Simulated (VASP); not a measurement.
# GdO (Pm-3m) in VASP: a series of runs

The runs below take GdO through single point, with r2SCAN.

Program: VASP 6.6.1. These are calculated values, not measurements. Logs are shortened: lines on timing, memory, paths and dates and some standing lists are left out, and cuts for length are marked.

### Step 1. The cell of the first run

Symmetry: Pm-3m, No. 221, cubic system. Conventional cell: a = 2.994 Å, b = 2.994 Å, c = 2.994 Å, α = 90.00°, β = 90.00°, γ = 90.00°. Gd (site symmetry m-3m) has 8 O at 2.59 Å and 6 Gd at 2.99 Å within 3.4 Å. O (site symmetry m-3m) has 8 Gd at 2.59 Å and 6 O at 2.99 Å within 3.4 Å.

### Step 2. Single point, r2SCAN, collinear spin, ferromagnetic start

POSCAR

```
GdO
1.0
    2.9944849749      0.0000000000      0.0000000000
    0.0000000000      2.9944849749      0.0000000000
    0.0000000000      0.0000000000      2.9944849749
Gd O
1 1
Direct
    0.0000000000      0.0000000000      0.0000000000
    0.5000000000      0.5000000000      0.5000000000
```

INCAR.step1

```
PREC = Accurate ; ENCUT = 520
ISMEAR = 0 ; SIGMA = 0.05
LREAL = False ; LASPH = True
NELM = 150 ; ISPIN = 2
MAGMOM = 0.5 0 ; LMAXMIX = 6
NBANDS = 23 ; GGA = PE
ALGO = Normal ; EDIFF = 1E-4
LWAVE = True ; LCHARG = False
```

INCAR.step2

```
PREC = Accurate ; ENCUT = 520
EDIFF = 1E-7 ; ISMEAR = 0
SIGMA = 0.05 ; LREAL = False
LASPH = True ; NELM = 150
ALGO = Normal ; ISIF = 2
LWAVE = False ; LCHARG = True
ISPIN = 2 ; MAGMOM = 0.5 0
LORBIT = 11 ; LMAXMIX = 6
METAGGA = R2SCAN ; LMIXTAU = True
LELF = True ; LVHAR = True
NBANDS = 23 ; ISTART = 1
```

KPOINTS

```
Automatic mesh
0
Gamma
  12 12 12
```

Potentials or basis: VASP PAW PBE potentials, release 64 (Gd, O).

Started as:

```
cat potpaw_PBE.64/Gd/POTCAR potpaw_PBE.64/O/POTCAR > POTCAR
cp INCAR.step1 INCAR
mpirun -np 1 vasp_std > vasp.out
cp INCAR.step2 INCAR
mpirun -np 1 vasp_std > vasp.out
```

OUTCAR:

```text
PREC = Accurate
   ENCUT = 520
   EDIFF = 1E-7
   ISMEAR = 0
   LREAL = False
   LASPH = True
   NELM = 150
   ISIF = 2
   ISPIN = 2
   LORBIT = 11
   METAGGA = R2SCAN
   ISTART = 1

 ion  position               nearest neighbor table
   1  0.000  0.000  0.000-   2 2.59   2 2.59   2 2.59   2 2.59   2 2.59   2 2.59   2 2.59   2 2.59

   2  0.500  0.500  0.500-   1 2.59   1 2.59   1 2.59   1 2.59   1 2.59   1 2.59   1 2.59   1 2.59

  LATTYP: Found a simple cubic cell.
 ALAT       =     2.9944849749

  Lattice vectors:

 A1 = (   2.9944849749,   0.0000000000,   0.0000000000)
 A2 = (   0.0000000000,   2.9944849749,   0.0000000000)
 A3 = (   0.0000000000,   0.0000000000,   2.9944849749)

Analysis of symmetry for initial positions (statically):
=====================================================================
 Subroutine PRICEL returns:
 Original cell was already a primitive cell.

 Routine SETGRP: Setting up the symmetry group for a
 simple cubic supercell.

 Subroutine GETGRP returns: Found 48 space group operations
 (whereof 48 operations were pure point group operations)
 out of a pool of 48 trial point group operations.

The static configuration has the point symmetry O_h .

Analysis of symmetry for dynamics (positions and initial velocities):
=====================================================================
 Subroutine PRICEL returns:
 Original cell was already a primitive cell.

 Routine SETGRP: Setting up the symmetry group for a
 simple cubic supercell.

 Subroutine GETGRP returns: Found 48 space group operations
 (whereof 48 operations were pure point group operations)
 out of a pool of 48 trial point group operations.

The dynamic configuration has the point symmetry O_h .

Analysis of structural, dynamic, and magnetic symmetry:
=====================================================================
 Subroutine PRICEL returns:
 Original cell was already a primitive cell.

 Routine SETGRP: Setting up the symmetry group for a
 simple cubic supercell.

 Subroutine GETGRP returns: Found 48 space group operations
 (whereof 48 operations were pure point group operations)
 out of a pool of 48 trial point group operations.

The overall configuration has the point symmetry O_h .

 Subroutine INISYM returns: Found 48 space group operations
 (whereof 48 operations are pure point group operations),
 and found     1 'primitive' translations

----------------------------------------------------------------------------------------

                                     Primitive cell

  volume of cell :      26.8514

  direct lattice vectors                    reciprocal lattice vectors
     2.994484975  0.000000000  0.000000000     0.333947242  0.000000000  0.000000000
     0.000000000  2.994484975  0.000000000     0.000000000  0.333947242  0.000000000
     0.000000000  0.000000000  2.994484975     0.000000000  0.000000000  0.333947242

  length of vectors
     2.994484975  2.994484975  2.994484975     0.333947242  0.333947242  0.333947242

  position of ions in fractional coordinates (direct lattice)
     0.000000000  0.000000000  0.000000000
     0.500000000  0.500000000  0.500000000

  ion indices of the primitive-cell ions
   primitive index   ion index
                 1           1
                 2           2

----------------------------------------------------------------------------------------

 KPOINTS: Automatic mesh

Automatic generation of k-mesh.
 Grid dimensions read from file:
 generate k-points for:   12   12   12

 Generating k-lattice:

  Cartesian coordinates                     Fractional coordinates (reciprocal lattice)
     0.027828937  0.000000000  0.000000000     0.083333333  0.000000000  0.000000000
     0.000000000  0.027828937  0.000000000     0.000000000  0.083333333  0.000000000
     0.000000000  0.000000000  0.027828937     0.000000000  0.000000000  0.083333333

  Length of vectors
     0.027828937  0.027828937  0.027828937

  Shift w.r.t. Gamma in fractional coordinates (k-lattice)
     0.000000000  0.000000000  0.000000000

 Subroutine IBZKPT returns following result:
 ===========================================

 Found     84 irreducible k-points:

 Following reciprocal coordinates:
            Coordinates               Weight
  0.000000  0.000000  0.000000      1.000000
  0.083333  0.000000  0.000000      6.000000
  0.166667  0.000000  0.000000      6.000000
  0.250000  0.000000  0.000000      6.000000
  0.333333  0.000000  0.000000      6.000000
  0.416667  0.000000  0.000000      6.000000
[... 16 lines left out ...]
  0.333333  0.333333  0.000000     12.000000
  0.416667  0.333333  0.000000     24.000000
 [... further k-points ...]
   k-points           NKPTS =     84   k-points in BZ     NKDIM =     84   number of bands    NBANDS=     23
   number of dos      NEDOS =    301   number of ions     NIONS =      2
   total plane-waves  NPLWV =  13824
   dimension x,y,z NGX =    24 NGY =   24 NGZ =   24
   dimension x,y,z NGXF=    48 NGYF=   48 NGZF=   48
   ions per type =               1   1
   NGX,Y,Z   is equivalent  to a cutoff of  13.32, 13.32, 13.32 a.u.
   NGXF,Y,Z  is equivalent  to a cutoff of  26.65, 26.65, 26.65 a.u.
 SYSTEM =  unknown system
   PREC   = accura    normal or accurate (medium, high low for compatibility)
   ISTART =      1    job   : 0-new  1-cont  2-samecut
   ICHARG =      0    charge: 1-file 2-atom 10-const
   ISPIN  =      2    spin polarized calculation?
   LNONCOLLINEAR =      F non collinear calculations
   LSORBIT =      F    spin-orbit coupling
   LASPH  =      T    aspherical Exc in radial PAW
   ENCUT  =  520.0 eV  38.22 Ry    6.18 a.u.   5.57  5.57  5.57*2*pi/ulx,y,z
   NELM   =    150;   NELMIN=  2; NELMDL=  0     # of ELM steps
   EDIFF  = 0.1E-06   stopping-criterion for ELM
   LREAL  =      F    real-space projection
   EDIFFG = 0.1E-05   stopping-criterion for IOM
   NSW    =      0    number of steps for IOM
   IBRION =     -1    ionic relax: 0-MD 1-quasi-New 2-CG
   NFREE  =      0    steps in history (QN), initial steepest desc. (CG)
   ISIF   =      2    stress and relaxation
   ISYM   =      2    0-nonsym 1-usesym 2-fastsym
   POTIM  = 0.5000    time-step for ionic-motion
   TEBEG  =    0.0;   TEEND  =   0.0 temperature during run
   PSTRESS=    0.0 pullay stress
   NELECT =      24.0000    total number of electrons
   NUPDOWN=      -1.0000    fix difference up-down
   EMIN   =  10.00;   EMAX   =-10.00  energy-range for DOS
   EFERMI =   0.00;   METHOD = LEGACY
   ISMEAR =     0;   SIGMA  =   0.05  broadening in eV -4-tet -1-fermi 0-gaus
   EFERMI_NEDOS =   21; number of points for ismear=-14 and -15
   IALGO  =     38    algorithm
   IMIX   =      4    mixing-type and parameters
     AMIX     =   0.40;   BMIX     =  1.00
     AMIX_MAG =   1.60;   BMIX_MAG =  1.00
  volume/ion in A,a.u.               =      13.43        90.60
  Fermi-wavevector in a.u.,A,eV,Ry     =   1.576969  2.980039 33.835385  2.486831
  Thomas-Fermi vector in A             =   2.677722
   LORBIT       =     11    0 simple, 1 ext, 2 COOP (PROOUT), +10 PAW based schemes
   METAGGA = R2SCAN    functional components
   LHFCALC =     F    Hartree Fock is set to
   AEXX    =    0.0000 exact exchange contribution
   IVDW    =     0    specifies the selected vdW correction
   LEPSILON=     F    determine dielectric tensor
   LRPA    =     F    only Hartree local field effects (RPA)
 spin polarized calculation
 Gauss-broadening in eV      SIGMA  =   0.05
  energy-cutoff  :      520.00
  volume of cell :       26.85
 maximum number of plane-waves:       739
 NGX is ok and might be reduce to    24
   NGX = 11   NGY = 11   NGZ = 11

 number of electron      23.9999993 magnetization       7.4486869

 Free energy of the ion-electron system (eV)
  ---------------------------------------------------
  ext. energy  EPLUGINS =         0.00000000
  ---------------------------------------------------
  free energy    TOTEN  =       -51.93083040 eV

  energy without entropy =      -51.93019055  energy(sigma->0) =      -51.93051047

 E-fermi :   7.1856     XC(G=0): -13.0695

 val. band max:        7.1423455108   @ k =   0.3333   0.1667   0.0000
 cond. band min:       7.1881016130   @ k =   0.1667   0.1667   0.0000
 fundamental gap:      0.0457561022
 Fermi energy:         7.1855623087

 spin component 1

 k-point     1 :       0.0000    0.0000    0.0000
  band No.  band energies     occupation
      1     -41.0243      1.00000
      2     -16.9029      1.00000
      3     -16.9029      1.00000
      4     -16.9029      1.00000
      5     -14.4479      1.00000
      6       0.7136      1.00000
[... 15 lines left out ...]
     22      24.1878      0.00000
     23      24.1878      0.00000

 k-point     2 :       0.0833    0.0000    0.0000
  band No.  band energies     occupation
      1     -41.0109      1.00000
      2     -17.1393      1.00000
      3     -16.8892      1.00000
      4     -16.8892      1.00000
      5     -14.2906      1.00000
      6       0.6601      1.00000
[... 15 lines left out ...]
     22      22.9458      0.00000
     23      24.1188      0.00000

 k-point     3 :       0.1667    0.0000    0.0000
  band No.  band energies     occupation
      1     -40.9742      1.00000
      2     -17.6824      1.00000
      3     -16.8513      1.00000
      4     -16.8513      1.00000
      5     -13.9534      1.00000
      6       0.4860      1.00000
[... 15 lines left out ...]
     22      21.0734      0.00000
     23      23.6374      0.00000
[... 495 lines left out ...]
 k-point    23 :       0.3333    0.3333    0.0000
  band No.  band energies     occupation
      1     -40.7261      1.00000
      2     -18.4598      1.00000
      3     -18.1715      1.00000
      4     -16.6114      1.00000
      5     -13.5641      1.00000
      6       0.0746      1.00000
[... 15 lines left out ...]
     22      20.6804      0.00000
     23      21.5338      0.00000

 k-point    24 :       0.4167    0.3333    0.0000
  band No.  band energies     occupation
      1     -40.6896      1.00000
      2     -18.6566      1.00000
      3     -18.1618      1.00000
      4     -16.5779      1.00000
      5     -13.6723      1.00000
      6       0.1324      1.00000
[... 15 lines left out ...]
     22      20.2610      0.00000
     23      21.5600      0.00000

 [... further k-points ...]

 spin component 2

 k-point     1 :       0.0000    0.0000    0.0000
  band No.  band energies     occupation
      1     -37.2059      1.00000
      2     -14.4224      1.00000
      3     -14.1137      1.00000
      4     -14.1137      1.00000
      5     -14.1137      1.00000
      6       2.4237      1.00000
[... 15 lines left out ...]
     22      24.7652      0.00000
     23      24.7652      0.00000

 k-point     2 :       0.0833    0.0000    0.0000
  band No.  band energies     occupation
      1     -37.1897      1.00000
      2     -14.9401      1.00000
      3     -14.0958      1.00000
      4     -14.0958      1.00000
      5     -13.6901      1.00000
      6       2.1278      1.00000
[... 15 lines left out ...]
     22      23.7096      0.00000
     23      24.8039      0.00000

 k-point     3 :       0.1667    0.0000    0.0000
  band No.  band energies     occupation
      1     -37.1451      1.00000
      2     -15.6343      1.00000
      3     -14.0465      1.00000
      4     -14.0465      1.00000
      5     -13.2408      1.00000
      6       1.4346      1.00000
[... 15 lines left out ...]
     22      21.9541      0.00000
     23      24.6755      0.00000
[... 495 lines left out ...]
 k-point    23 :       0.3333    0.3333    0.0000
  band No.  band energies     occupation
      1     -36.8452      1.00000
      2     -16.3068      1.00000
      3     -15.5334      1.00000
      4     -13.7387      1.00000
      5     -13.0760      1.00000
      6       0.5894      1.00000
[... 15 lines left out ...]
     22      21.8220      0.00000
     23      22.6962      0.00000

 k-point    24 :       0.4167    0.3333    0.0000
  band No.  band energies     occupation
      1     -36.8012      1.00000
      2     -16.3836      1.00000
      3     -15.5398      1.00000
      4     -13.6962      1.00000
      5     -13.3357      1.00000
      6       0.7378      1.00000
[... 15 lines left out ...]
     22      21.6722      0.00000
     23      22.7655      0.00000

 [... further k-points ...]
[... 5 lines left out ...]
  --------------------------------------------------------------------------------------
  -------------------------------------------------------------------------------------
  Total       -0.0124829     -0.0124829     -0.0124829     -0.0000000      0.0000000      0.0000000
  in kB       -0.7448355     -0.7448355     -0.7448355     -0.0000000      0.0000000      0.0000000
  external PRESSURE =      -0.7448355 kB  Pullay stress =       0.0000000 kB

 VOLUME and BASIS-vectors are now :
 -----------------------------------------------------------------------------
  energy-cutoff  :      520.00
  volume of cell :       26.85
      direct lattice vectors                 reciprocal lattice vectors
     2.994484975  0.000000000  0.000000000     0.333947242  0.000000000  0.000000000
     0.000000000  2.994484975  0.000000000     0.000000000  0.333947242  0.000000000
     0.000000000  0.000000000  2.994484975     0.000000000  0.000000000  0.333947242

 POSITION                                       TOTAL-FORCE (eV/Angst)
 -----------------------------------------------------------------------------------
      0.00000      0.00000      0.00000         0.000000      0.000000      0.000000
      1.49724      1.49724      1.49724         0.000000      0.000000      0.000000
 -----------------------------------------------------------------------------------
    total drift:                                0.000000      0.000000     -0.000000

  FREE ENERGIE OF THE ION-ELECTRON SYSTEM (eV)
  ---------------------------------------------------
  free  energy   TOTEN  =       -51.9308303984 eV

  energy  without entropy=      -51.9301905488  energy(sigma->0) =      -51.93051047

 total charge

# of ion       s       p       d       f       tot
--------------------------------------------------
    1        2.024   5.619   0.775   7.000  15.418
    2        1.554   3.448   0.000   0.000   5.002
--------------------------------------------------
tot          3.578   9.067   0.775   7.000  20.420

 magnetization (x)

# of ion       s       p       d       f       tot
--------------------------------------------------
    1       -0.002  -0.127   0.299   6.836   7.006
    2       -0.001  -0.034   0.000   0.000  -0.035
--------------------------------------------------
tot         -0.003  -0.161   0.299   6.836   6.971
```

Run time: 7 min. Hardware: 1 thread of Intel Xeon 6975P-C, shared host; peak memory 0.23 GiB.

Results:

- Free energy: -51.9308 eV
- Pressure: -0.1 GPa
- Net moment: 7.45 μB per cell
- Site moments: Gd +7.01; O -0.04 μB
- Valence electrons inside the program's atomic spheres: Gd 15.42; O 5.00

Caveat: the PAW data sets were made with another functional, which shifts forces and pressure a little; spin-orbit coupling is left out, which moves the levels of the heavy elements; a cell with one magnetic atom can't hold antiferromagnetic order, which such compounds often take; without U or exact exchange the f levels are misplaced, which can shift volumes.

### Step 3. Single point, r2SCAN, collinear spin, ferromagnetic start

POSCAR is that of step 2.

INCAR.step1

```
  PREC = Accurate
  ENCUT = 520
  ISMEAR = 0
  SIGMA = 0.05
  LREAL = F
  LASPH = T
  NELM = 150
  ISPIN = 2
  MAGMOM = 7.86 0
  LMAXMIX = 6
  NBANDS = 23
  GGA = PE
  ALGO = Normal
  EDIFF = 1E-4
  LWAVE = T
  LCHARG = F
```

INCAR.step2

```
  PREC = Accurate
  ENCUT = 520
  EDIFF = 1E-6
  ISMEAR = 0
  SIGMA = 0.05
  LREAL = F
  LASPH = T
  NELM = 150
  ALGO = Normal
  ISIF = 2
  LWAVE = F
  LCHARG = F
  ISPIN = 2
  MAGMOM = 7.86 0
  LORBIT = 11
  LMAXMIX = 6
  METAGGA = R2SCAN
  LMIXTAU = T
  NBANDS = 23
  ISTART = 1
```

KPOINTS

```
regular mesh
0
Gamma
  12 12 12
```

Potentials or basis: VASP PAW PBE potentials, release 64 (Gd, O).

Started as:

```
cat potpaw_PBE.64/Gd/POTCAR potpaw_PBE.64/O/POTCAR > POTCAR
cp INCAR.step1 INCAR
mpirun -np 1 vasp_std > vasp.out
cp INCAR.step2 INCAR
mpirun -np 1 vasp_std > vasp.out
```

Run time: 5.5 min. Hardware: 1 thread of Intel Xeon 6975P-C, shared host; peak memory 0.23 GiB.

Results (log left out):

* Free energy: -51.9308 eV
* Pressure: 0.0 GPa
* Net moment: 7.45 μB per cell
* Site moments: Gd +7.01; O -0.04 μB
* Valence electrons inside the program's atomic spheres: Gd 15.42; O 5.00

Levels at points of the mesh, in eV from the Fermi level:
Spin up:
| k point | band 13 | band 14 | band 15 | band 16 | band 17 | band 18 | band 19 | band 20 |
| --- | --- | --- | --- | --- | --- | --- | --- | --- |
| (0.00, 0.00, 0.00) | -4.36 | -4.36 | -4.36 | -3.30 | -3.30 | 0.48 | 5.99 | 5.99 |
| (0.50, 0.00, 0.00) | -6.09 | -5.54 | -5.54 | -2.26 | 2.69 | 4.94 | 4.94 | 6.61 |
| (0.50, 0.50, 0.00) | -5.50 | -5.50 | -4.13 | -1.64 | -0.13 | 2.68 | 2.68 | 8.58 |
| (0.50, 0.50, 0.50) | -6.16 | -6.16 | -6.16 | 4.22 | 4.22 | 4.22 | 8.91 | 8.91 |
Spin down:
```
           k point  band 4  band 5  band 6  band 7  band 8  band 9  band 10  band 11  band 12  band 13
(0.00, 0.00, 0.00)  -21.30  -21.30   -4.76   -4.76   -4.76   -1.51    -1.51     0.76     0.76     0.76
(0.50, 0.00, 0.00)  -21.02  -19.53   -7.86   -5.48   -5.48   -0.21     0.34     0.58     0.84     0.84
(0.50, 0.50, 0.00)  -21.23  -20.81   -5.90   -5.90   -4.89    0.40     0.70     0.70     0.87     0.99
(0.50, 0.50, 0.50)  -22.70  -20.78   -8.09   -8.09   -8.09    0.82     0.82     0.82     0.94     1.12
```

Caveat: the PAW data sets were made with another functional, which shifts forces and pressure a little; spin-orbit coupling is left out, which moves the levels of the heavy elements; a cell with one magnetic atom can't hold antiferromagnetic order, which such compounds often take; without U or exact exchange the f levels are misplaced, which can shift volumes. With open d or f shells a metallic result of r2SCAN can be an artefact of self-interaction; +U or a hybrid may open a gap.
